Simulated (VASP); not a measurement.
Output of a VASP run:

### OSZICAR
```
...
DAV:   5    -0.150647790202E+02   -0.34095E-06   -0.30102E-05  1641   0.458E-02    0.167E-02
DAV:   6    -0.150647790351E+02   -0.14929E-07   -0.24024E-06  1893   0.153E-02    0.922E-03
DAV:   7    -0.150647788197E+02    0.21541E-06   -0.10124E-06  1612   0.920E-03    0.461E-03
DAV:   8    -0.150647788295E+02   -0.98389E-08   -0.20553E-07  1303   0.334E-03
   3 F= -.15064779E+02 E0= -.15064779E+02  d E =-.744606E-02
       N       E                     dE             d eps       ncg     rms          rms(c)
DAV:   1    -0.150748428561E+02   -0.10064E-01   -0.45898E-01  1364   0.479E+00    0.593E-01
DAV:   2    -0.150698687269E+02    0.49741E-02   -0.31751E-02  1622   0.196E+00    0.305E-01
DAV:   3    -0.150675218073E+02    0.23469E-02   -0.41808E-03  1738   0.688E-01    0.160E-01
DAV:   4    -0.150670985319E+02    0.42328E-03   -0.94487E-04  1923   0.379E-01    0.456E-02
DAV:   5    -0.150670759909E+02    0.22541E-04   -0.16230E-04  2086   0.132E-01    0.196E-02
DAV:   6    -0.150670749911E+02    0.99973E-06   -0.21575E-05  1581   0.425E-02    0.752E-03
DAV:   7    -0.150670750553E+02   -0.64149E-07   -0.16393E-06  1637   0.150E-02    0.357E-03
DAV:   8    -0.150670750511E+02    0.41759E-08   -0.82165E-08  1085   0.393E-03
   4 F= -.15067075E+02 E0= -.15067075E+02  d E =-.229622E-02
       N       E                     dE             d eps       ncg     rms          rms(c)
DAV:   1    -0.150795652454E+02   -0.12490E-01   -0.67784E-01  1364   0.583E+00    0.722E-01
DAV:   2    -0.150721270965E+02    0.74381E-02   -0.47146E-02  1626   0.232E+00    0.370E-01
DAV:   3    -0.150686591493E+02    0.34679E-02   -0.61752E-03  1713   0.811E-01    0.195E-01
DAV:   4    -0.150680239548E+02    0.63519E-03   -0.13983E-03  1867   0.458E-01    0.551E-02
DAV:   5    -0.150679903926E+02    0.33562E-04   -0.24427E-04  2068   0.161E-01    0.235E-02
DAV:   6    -0.150679888343E+02    0.15583E-05   -0.31974E-05  1564   0.526E-02    0.927E-03
DAV:   7    -0.150679889239E+02   -0.89602E-07   -0.24648E-06  1691   0.182E-02    0.429E-03
DAV:   8    -0.150679889183E+02    0.55452E-08   -0.13163E-07  1179   0.497E-03
   5 F= -.15067989E+02 E0= -.15067989E+02  d E =-.321009E-02
       N       E                     dE             d eps       ncg     rms          rms(c)
DAV:   1    -0.150680662009E+02   -0.77277E-04   -0.41534E-03  1372   0.456E-01    0.558E-02
DAV:   2    -0.150680206759E+02    0.45525E-04   -0.28955E-04  1606   0.210E-01    0.289E-02
DAV:   3    -0.150679995524E+02    0.21123E-04   -0.39041E-05  1908   0.728E-02    0.151E-02
DAV:   4    -0.150679958186E+02    0.37338E-05   -0.86027E-06  2019   0.366E-02    0.447E-03
DAV:   5    -0.150679955954E+02    0.22318E-06   -0.13776E-06  2062   0.127E-02    0.190E-03
DAV:   6    -0.150679955862E+02    0.92527E-08   -0.21045E-07  1110   0.396E-03
   6 F= -.15067996E+02 E0= -.15067996E+02  d E =-.321676E-02
       N       E                     dE             d eps       ncg     rms          rms(c)
DAV:   1    -0.150679975608E+02   -0.19654E-05   -0.27171E-03  1366   0.241E-01    0.197E-02
DAV:   2    -0.150680096295E+02   -0.12069E-04   -0.14208E-04  1768   0.724E-02    0.736E-03
DAV:   3    -0.150680091487E+02    0.48076E-06   -0.21472E-06  1708   0.116E-02    0.562E-03
DAV:   4    -0.150680089913E+02    0.15745E-06   -0.88673E-07  1770   0.564E-03    0.236E-03
DAV:   5    -0.150680089904E+02    0.90449E-09   -0.10301E-07   921   0.238E-03
   7 F= -.15068009E+02 E0= -.15068009E+02  d E =-.134042E-04
```

### OUTCAR
```
------------------------ aborting loop because EDIFF is reached ----------------------------------------
  FORCE on cell =-STRESS in cart. coord.  units (eV):
  Direction    XX          YY          ZZ          XY          YZ          ZX
  --------------------------------------------------------------------------------------
  Total       -0.2875096     -0.2875096     -0.2883003      0.0000000      0.0000000      0.0000000
  in kB       -6.8769390     -6.8769400     -6.8958530      0.0000000      0.0000000      0.0000000
  external PRESSURE =      -6.8832440 kB  Pullay stress =       0.0000000 kB
  volume of cell :       66.98
      direct lattice vectors                 reciprocal lattice vectors
     1.819644011 -3.151716106  0.000000000     0.274779021 -0.158643730  0.000000000
     1.819644011  3.151716106 -0.000000000     0.274779021  0.158643730  0.000000000
    -0.000000000 -0.000000000  5.839883409     0.000000000  0.000000000  0.171236295
  FREE ENERGIE OF THE ION-ELECTRON SYSTEM (eV)
  ---------------------------------------------------
  free  energy   TOTEN  =       -15.0680089904 eV

  energy  without entropy=      -15.0680089904  energy(sigma->0) =      -15.06800899

 reached required accuracy - stopping structural energy minimisation
```
(Selected blocks of OUTCAR.)

POSCAR:
```
SnS2
1
    1.8337140288    -3.1760861389     0.0000000000
    1.8337140288     3.1760861389     0.0000000000
    0.0000000000     0.0000000000     5.7506087411
Sn S
1 2
Direct
  0.0000000000   0.0000000000   0.0000000000
  0.3333330000   0.6666670000   0.2576182237
  0.6666670000   0.3333330000   0.7423817763
```

### Question
Write an INCAR and KPOINTS that could have produced this output.

### Answer
This is not unique; one that fits is the input of the run itself, LDA (Ceperley-Alder, Perdew-Zunger), plane waves, VASP's LDA PAW potentials (set 64).

**KPOINTS**
```
Automatic mesh
0
Gamma
8 8 5
0 0 0
```

### INCAR
```
ALGO = Normal
EDIFF = 1E-7
EDIFFG = -0.01
ENCUT = 520
IBRION = 2
ISIF = 4
ISMEAR = 0
LASPH = .True.
LCHARG = .False.
LMAXMIX = 4
LREAL = .False.
LWAVE = .False.
NELM = 100
NSW = 30
PREC = Accurate
SIGMA = 0.05
SYSTEM = SnS2
```

POTCAR, in this order: Sn_d S (LDA.64 set). Program: vasp_std.

The compound is SnS2 in the 1T layered structure. This cell is one point of a volume scan, at 1.03 of the reference volume. Symmetry was kept, so distortions that lower it aren't found.
